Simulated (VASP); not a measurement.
# LaPb with optB88-vdW: from relaxation to properties

Aim: relax LaPb, then compute properties on the relaxed cell. The steps: first try, full relaxation (optB88-vdW), single point with fields (optB88-vdW), band structure (optB88-vdW), density of states (optB88-vdW), vibrations at Γ (optB88-vdW) and density of states (optB88-vdW), changed input. The cell is invented: it takes the structure of a Materials Project entry for CaLa (space group 187 there), with some of its atoms replaced by other elements, volume scaled by an estimate. It may not be a known or stable phase.

Main program and level: VASP 6.6.1; optB88-vdW; plane waves and PAW (Pb_d, La); invented cell.

## (1) Starting point

Symmetry: P-6m2, No. 187, hexagonal system. The conventional cell has a = 3.592 Å, b = 3.592 Å, c = 5.991 Å, α = 90.00°, β = 90.00°, γ = 120.00°. Pb has 6 Pb at 3.59 Å and 6 La at 3.64 Å nearest. La has 6 La at 3.59 Å and 6 Pb at 3.64 Å nearest. It derives from CaLa. it takes the structure of a Materials Project entry for CaLa (space group 187 there), with some of its atoms replaced by other elements, volume scaled by an estimate. Farther neighbours are not listed.

As a file:

```xyz
2
Lattice="3.5917 0.0000 0.0000 -1.7959 3.1105 0.0000 0.0000 0.0000 5.9910" Properties=species:S:1:pos:R:3 pbc="T T T"
Pb    0.0000    0.0000    2.9955
La    1.7959    1.0368    0.0000
```

## (2) First try

This run is made with a changed input; what comes of it follows.

INCAR

```
SYSTEM = LaPb
PREC = Accurate
ENCUT = 400
EDIFF = 1E-06
NELM = 95
ISMEAR = 1
SIGMA = 0.2
LREAL = .FALSE.
ALGO = Normal
GGA = BO
AGGAC = 0
LUSE_VDW = .TRUE.
PARAM1 = 0.1833333333
PARAM2 = 0.22
LASPH = .TRUE.
LORBIT = 11
LWAVE = .FALSE.
LCHARG = .FALSE.
IBRION = 2
NSW = 30
ISIF = 3
EDIFFG = -0.01
IMIX = 1
AMIX = 2
BMIX = 1E-04
```

POSCAR

```
LaPb
1.0
    3.5917480000      0.0000000000      0.0000000000
   -1.7958740000      3.1105450000      0.0000000000
    0.0000000000      0.0000000000      5.9910320000
Pb La
1 1
Direct
    0.0000000000      0.0000000000      0.5000000000
    0.6666666700      0.3333333300      0.0000000000
```

KPOINTS

```
Automatic mesh
0
Gamma
6 6 3
0 0 0
```

The projector-augmented-wave data sets are Pb_d and La (PBE family, release 64).

Run with:

```
$ mpirun -np 1 vasp_std
```

Log:

```text
[banner, memory and clock lines left out]
running    1 mpi-ranks, on    1 nodes
[...]
|                                                                             |
|               ----> ADVICE to this user running VASP <----                  |
|                                                                             |
|     You have switched on vdW-DFT.                                           |
|     This routine was written and supplied by Jiri Klimes. We recommend      |
|     that you carefully read and cite the following publications:            |
|       J. Klimes, D.R. Bowler, A. Michelides                                 |
|          J. Phys.: Cond Matt. 22 022201 (2010)                              |
|       J. Klimes, D.R. Bowler, A. Michelides                                 |
|          Phys. Rev. B. 83, 195131 (2011)                                    |
|     and references therein.                                                 |
|                                                                             |

|                                                                             |
|               ----> ADVICE to this user running VASP <----                  |
|                                                                             |
|     You enforced a specific xc type in the INCAR file but a different       |
|     [... a line on the potential file left out ...]
|     I HOPE YOU KNOW WHAT YOU ARE DOING!                                     |
|                                                                             |

 LDA part: xc-table for (Slater+PW92), standard interpolation
 POSCAR, INCAR and KPOINTS ok, starting setup
[...]
entering main loop
       N       E                     dE             d eps       ncg     rms          rms(c)
DAV:   1     0.259281336074E+03    0.25928E+03   -0.91052E+03   448   0.182E+03
DAV:   2     0.361179572964E+02   -0.22316E+03   -0.22164E+03   496   0.371E+02
DAV:   3    -0.119898345323E+01   -0.37317E+02   -0.36724E+02   688   0.200E+02
DAV:   4    -0.377643344922E+01   -0.25774E+01   -0.25497E+01   856   0.426E+01
[...]
DAV:   9    -0.503153115585E+05   -0.28748E+05   -0.28625E+05   832   0.290E+03    0.650E+02
DAV:  10    -0.998965998711E+05   -0.49581E+05   -0.48549E+05   888   0.382E+03    0.920E+02
DAV:  11    -0.158776092173E+06   -0.58879E+05   -0.58605E+05   896   0.362E+03    0.120E+03
|                                                                             |
|     EEEEEEE  RRRRRR   RRRRRR   OOOOOOO  RRRRRR      ###     ###     ###     |
|     E        R     R  R     R  O     O  R     R     ###     ###     ###     |
|     E        R     R  R     R  O     O  R     R     ###     ###     ###     |
|     EEEEE    RRRRRR   RRRRRR   O     O  RRRRRR       #       #       #      |
|     E        R   R    R   R    O     O  R   R                               |
|     E        R    R   R    R   O     O  R    R      ###     ###     ###     |
|     EEEEEEE  R     R  R     R  OOOOOOO  R     R     ###     ###     ###     |
|                                                                             |
|     ERROR FEXCP: supplied Exchange-correletion table                        |
|      is too small, maximal index : 4310                                     |
|                                                                             |
|       ---->  I REFUSE TO CONTINUE WITH THIS SICK JOB ... BYE!!! <----       |
|                                                                             |

1
```

It took 21 s on 1 MPI rank of Intel Xeon 6975P-C (Granite Rapids), shared host.

Lines that name or quote the potential files are left out of all logs, and their timing lines are given in words.

The run ended with an error.

VASP's message: “ERROR FEXCP: supplied Exchange-correletion table is too small, maximal index : 4310”. No number of this run is used.

The fault in the input: mixing far too strong (IMIX = 1, AMIX = 2.0 and BMIX = 0.0001). Lower AMIX to 0.4 or under and return to the default mixer.

## (3) Full relaxation (optB88-vdW)

The start need not lie at this functional's minimum. ISIF = 3 frees volume, shape and positions, and EDIFFG sets the threshold on forces and stress at which the search stops.

Edit INCAR of step 2 so:

```diff
@@ -4,3 +4,3 @@
 EDIFF = 1E-06
-NELM = 95
+NELM = 100
 ISMEAR = 1
@@ -19,7 +19,4 @@
 IBRION = 2
-NSW = 30
+NSW = 60
 ISIF = 3
 EDIFFG = -0.01
-IMIX = 1
-AMIX = 2
-BMIX = 1E-04
```

POSCAR is that of step 2.

KPOINTS is that of step 2.

Run with:

```
$ mpirun -np 1 vasp_std
```

Log:

```text
[banner, memory and clock lines left out]
running    1 mpi-ranks, on    1 nodes
 distrk:  each k-point on    1 cores,    1 groups
 distr:  one band on    1 cores,    1 groups

 POSCAR found type information on POSCAR PbLa
 POSCAR found :  2 types and       2 ions
 [... a notice as in an earlier step ...]

 [... a notice as in an earlier step ...]

 LDA part: xc-table for (Slater+PW92), standard interpolation
 POSCAR, INCAR and KPOINTS ok, starting setup
 FFT: planning ... GRIDC
 FFT: planning ... GRID_SOFT
 FFT: planning ... GRID
 WAVECAR not read
 entering main loop
       N       E                     dE             d eps       ncg     rms          rms(c)
[... 5 cycles as in an earlier step ...]
DAV:   6    -0.360705422097E+01    0.37549E+00   -0.40604E+00   856   0.141E+01    0.179E+00
DAV:   7    -0.360422392210E+01    0.28303E-02   -0.16887E-01   704   0.451E+00    0.116E+00
DAV:   8    -0.361168883694E+01   -0.74649E-02   -0.87158E-02   752   0.312E+00    0.229E-01
DAV:   9    -0.361112420845E+01    0.56463E-03   -0.95980E-03   800   0.151E+00    0.157E-01
DAV:  10    -0.361146825242E+01   -0.34404E-03   -0.17547E-03   832   0.505E-01    0.598E-02
DAV:  11    -0.361133004097E+01    0.13821E-03   -0.45771E-04   656   0.188E-01    0.227E-02
DAV:  12    -0.361132637768E+01    0.36633E-05   -0.56562E-05   872   0.805E-02    0.171E-02
DAV:  13    -0.361132407963E+01    0.22981E-05   -0.15268E-05   728   0.427E-02    0.341E-03
DAV:  14    -0.361132434081E+01   -0.26118E-06   -0.23760E-06   544   0.187E-02
   1 F= -.36113243E+01 E0= -.36083386E+01  d E =-.361132E+01
 curvature:   0.00 expect dE= 0.000E+00 dE for cont linesearch  0.000E+00
 trial: gam= 0.00000 g(F)=  0.766E-47 g(S)=  0.793E-01 ort = 0.000E+00 (trialstep = 0.100E+01)
 search vector abs. value=  0.793E-01
 bond charge predicted
       N       E                     dE             d eps       ncg     rms          rms(c)
DAV:   1    -0.454952795089E+01   -0.93820E+00   -0.32875E+01   776   0.106E+02    0.480E+00
DAV:   2    -0.380202213775E+01    0.74751E+00   -0.22875E+00   752   0.253E+01    0.193E+00
DAV:   3    -0.365700500171E+01    0.14502E+00   -0.58852E-01   752   0.136E+01    0.435E-01
DAV:   4    -0.365513058871E+01    0.18744E-02   -0.57571E-02   856   0.290E+00    0.169E-01
DAV:   5    -0.365506085050E+01    0.69738E-04   -0.65905E-03   816   0.780E-01    0.994E-02
DAV:   6    -0.365519107597E+01   -0.13023E-03   -0.92105E-04   792   0.360E-01    0.472E-02
DAV:   7    -0.365522183297E+01   -0.30757E-04   -0.23301E-04   848   0.219E-01    0.109E-02
DAV:   8    -0.365522121181E+01    0.62116E-06   -0.17551E-05   712   0.407E-02    0.392E-03
DAV:   9    -0.365522054336E+01    0.66845E-06   -0.20760E-06   552   0.313E-02
   2 F= -.36552205E+01 E0= -.36512469E+01  d E =-.438962E-01
[... from here on, the cycles between the ionic steps are left out ...]
   3 F= -.36557246E+01 E0= -.36515480E+01  d E =-.444002E-01
   4 F= -.36772861E+01 E0= -.36737216E+01  d E =-.215615E-01
   5 F= -.36892979E+01 E0= -.36886600E+01  d E =-.335734E-01
   6 F= -.37042547E+01 E0= -.37042178E+01  d E =-.485301E-01
   7 F= -.37126213E+01 E0= -.37121688E+01  d E =-.568967E-01
   8 F= -.37173103E+01 E0= -.37184414E+01  d E =-.615857E-01
   9 F= -.37174664E+01 E0= -.37169640E+01  d E =-.617418E-01
  10 F= -.37190516E+01 E0= -.37193447E+01  d E =-.633270E-01
  11 F= -.37189718E+01 E0= -.37194555E+01  d E =-.632472E-01
  12 F= -.37187007E+01 E0= -.37185699E+01  d E =0.271094E-03
  13 F= -.37191665E+01 E0= -.37194035E+01  d E =-.194732E-03
 curvature:  -0.52 expect dE=-0.109E-04 dE for cont linesearch -0.242E-07
 ZBRENT: interpolating
 opt :   0.7810  next Energy=    -3.719167 (dE=-0.195E-03)
 bond charge predicted
       N       E                     dE             d eps       ncg     rms          rms(c)
DAV:   1    -0.371916754568E+01   -0.85746E-06   -0.51179E-05   704   0.140E-01    0.588E-03
DAV:   2    -0.371916658285E+01    0.96283E-06   -0.47012E-06   568   0.427E-02
  14 F= -.37191666E+01 E0= -.37193993E+01  d E =-.194774E-03
 curvature:  -0.52 expect dE=-0.632E-05 dE for cont linesearch -0.329E-05
 trial: gam=-0.03563 g(F)=  0.102E-44 g(S)=  0.121E-04 ort = 0.657E-04 (trialstep = 0.172E+01)
 search vector abs. value=  0.827E-05
 reached required accuracy - stopping structural energy minimisation
```

Run time: 5.1 min. Hardware: 1 MPI rank; peak memory 0.34 GiB.

OUTCAR, selected parts (step 3):

```text
ion  position               nearest neighbor table
   1  0.000  0.000  0.500-   2 3.64   2 3.64   2 3.64   2 3.64   2 3.64   2 3.64
   2  0.667  0.333  0.000-   1 3.64   1 3.64   1 3.64   1 3.64   1 3.64   1 3.64

  LATTYP: Found a hexagonal cell.
 ALAT       =     3.5917480000
 C/A-ratio  =     1.6679989799

 Subroutine GETGRP returns: Found 12 space group operations
 (whereof 12 operations were pure point group operations)

The static configuration has the point symmetry D_3h.

 Found     14 irreducible k-points:

   k-points           NKPTS =     14   k-points in BZ     NKDIM =     14   number of bands    NBANDS=     16

   dimension x,y,z NGX =    24 NGY =   24 NGZ =   40
   dimension x,y,z NGXF=    48 NGYF=   48 NGZF=   80

   ENCUT  =  400.0 eV  29.40 Ry    5.42 a.u.   5.86  5.86  9.77*2*pi/ulx,y,z

   NELECT =      25.0000    total number of electrons

 k-points in reciprocal lattice and weights: Automatic mesh
   0.00000000  0.00000000  0.00000000       0.009
   0.16666667 -0.00000000  0.00000000       0.056
   0.33333333 -0.00000000  0.00000000       0.056
   0.50000000 -0.00000000  0.00000000       0.028
   0.16666667  0.16666667  0.00000000       0.056
   0.33333333  0.16666667  0.00000000       0.111
   0.33333333  0.33333333  0.00000000       0.019
   0.00000000  0.00000000  0.33333333       0.019
   0.16666667 -0.00000000  0.33333333       0.111
[...]
0.33333333  0.16666667  0.33333333       0.222
   0.33333333  0.33333333  0.33333333       0.037

 average (electrostatic) potential at core
       1 -89.6212       2 -96.7575

 E-fermi :   7.5909

 k-point     1 :       0.0000    0.0000    0.0000
  band No.  band energies     occupation
    ...
      8      -8.8171      2.00000
      9      -8.8171      2.00000
     10      -2.0821      2.00000
     11       6.2648      2.00000
     12       7.0974      2.00268
     13       8.3766     -0.00000
     14       8.3766     -0.00000
     15       8.6609     -0.00000
     16       9.0747     -0.00000

 k-point     2 :       0.1667   -0.0000    0.0000
  band No.  band energies     occupation
    ...
      9      -8.8580      2.00000
     10      -1.7297      2.00000
     11       6.6759      2.00000
     12       6.7792      2.00000
     13       7.3194      2.06643
     14       8.5722     -0.00000
     15       8.8735     -0.00000
     16       9.0167     -0.00000

 k-point     3 :       0.3333   -0.0000    0.0000
  band No.  band energies     occupation
    ...
      9      -8.7379      2.00000
     10      -0.8671      2.00000
     11       5.4847      2.00000
     12       6.0469      2.00000
     13       7.2442      2.03426
     14       8.6956     -0.00000
     15       8.7563     -0.00000
     16       8.8816     -0.00000

Total vdW correction in eV:      3.8137340

  Total        0.0106353      0.0106353     -0.0165745      0.0000000      0.0000000     -0.0000000
  in kB        0.2541602      0.2541602     -0.3960949      0.0000000      0.0000000     -0.0000000
  external PRESSURE =       0.0374085 kB  Pullay stress =       0.0000000 kB

  energy-cutoff  :      400.00
  volume of cell :       67.04
      direct lattice vectors                 reciprocal lattice vectors
     3.884222498  0.000000000 -0.000000000     0.257451781  0.148639856  0.000000000
    -1.942111249  3.363835342 -0.000000000    -0.000000000  0.297279711  0.000000000
     0.000000000 -0.000000000  5.131128097     0.000000000  0.000000000  0.194888917

 POSITION                                       TOTAL-FORCE (eV/Angst)
 -----------------------------------------------------------------------------------
      0.00000     -0.00000      2.56556        -0.000000     -0.000000      0.000000
      1.94211      1.12128     -0.00000         0.000000      0.000000     -0.000000
 -----------------------------------------------------------------------------------
    total drift:                               -0.000025      0.000015      0.000000

  FREE ENERGIE OF THE ION-ELECTRON SYSTEM (eV)
  ---------------------------------------------------
  free  energy   TOTEN  =        -3.7191665829 eV

  energy  without entropy=       -3.7198648717  energy(sigma->0) =       -3.71939935

Total vdW correction in eV:      3.8137695

 reached required accuracy - stopping structural energy minimisation

 total charge
# of ion       s       p       d       f       tot
--------------------------------------------------
    1        1.308   0.973   9.788   0.000  12.069
    2        2.014   5.610   0.798   0.104   8.527
--------------------------------------------------
tot          3.322   6.583  10.586   0.104  20.596

[... 3 further parts left out ...]
```

CONTCAR:

```
LaPb
   1.00000000000000
     3.8842224981713174    0.0000000000000000   -0.0000000000000000
    -1.9421112490856587    3.3638353424866705   -0.0000000000000000
     0.0000000000000000   -0.0000000000000000    5.1311280970059236
  Pb              La
     1     1
Direct
     0.0000000000000000    0.0000000000000000    0.5000000000000000
     0.6666666699999979    0.3333333300000021    0.0000000000000000
```

This run has no spin polarisation. Its electron count is odd, so without a moment it is a metal by construction. The k-mesh is coarse for a metal. The PAW data sets were made with PBE, which is usual practice but a small mismatch for other functionals. The run keeps the 12 symmetry operations of its start, so it cannot find a distortion of lower symmetry.

The steps of the relaxation:

```
step  energy less that of the first step (eV)  largest force (eV/Å)  pressure (GPa)  volume (Å³)
   1                                   0.0000                0.0000           -1.76        66.93
   2                                  -0.0439                0.0000            0.71        63.41
   3                                  -0.0444                0.0000            1.07        62.99
   4                                  -0.0660                0.0000            0.59        63.86
   5                                  -0.0780                0.0000            0.23        64.56
   6                                  -0.0929                0.0000           -0.04        65.88
   7                                  -0.1013                0.0000           -0.21        68.13
   8                                  -0.1060                0.0000           -0.12        66.97
   9                                  -0.1061                0.0000           -0.21        67.75
  10                                  -0.1077                0.0000           -0.19        67.34
  11                                  -0.1076                0.0000           -0.17        67.27
  12                                  -0.1074                0.0000            0.32        66.71
  13                                  -0.1078                0.0000            0.03        67.05
  14                                  -0.1078                0.0000            0.00        67.04
```

```
     cell as run  before  after   change
           a (Å)   3.592  3.884   +8.1 %
           b (Å)   3.592  3.884   +8.1 %
           c (Å)   5.991  5.131  -14.4 %
volume (Å³/atom)   33.47  33.52   +0.2 %
```

The relaxed structure:

```
Pb La
1.0
     3.88422    0.00000    0.00000
    -1.94211    3.36384    0.00000
     0.00000    0.00000    5.13113
Pb La
1 1
Direct
  0.00000 0.00000 0.50000
  0.66667 0.33333 0.00000
```

This step gave:

| Quantity | Value |
| --- | --- |
| electrons | 25 |
| bands | 16 |
| irreducible k-points | 14 |
| symmetry operations | 12 |
| free energy (TOTEN) | -3.719 eV |
| energy at zero smearing | -3.719 eV |
| Fermi energy | 7.591 eV |
| pressure | 0.003741 GPa |
| metallic | yes |
| SCF cycles over all ionic steps | 109 |

It ends with forces that vanish by symmetry and a pressure of 0.00 GPa.

(Continued in part 2 of 4.)

[Lines on the potential files, build, host, timing and source positions are cut from VASP's logs without a mark.]

[Logs are printed without paths, hosts, clocks, repeated set-up lines and the standing remarks that a program may print on its own settings, such as how far it seeks lower states.]

[Hosts, paths, dates, database ids (printed as entryN), source tags and the programs' standing remarks are cut or masked in the printed files.]

[A measured line is paired with the nearest computed mode of its activity, which favours agreement.]

[In band tables of VASP the shares of atoms and orbitals are scaled to a sum of 1 inside the atoms' spheres.]
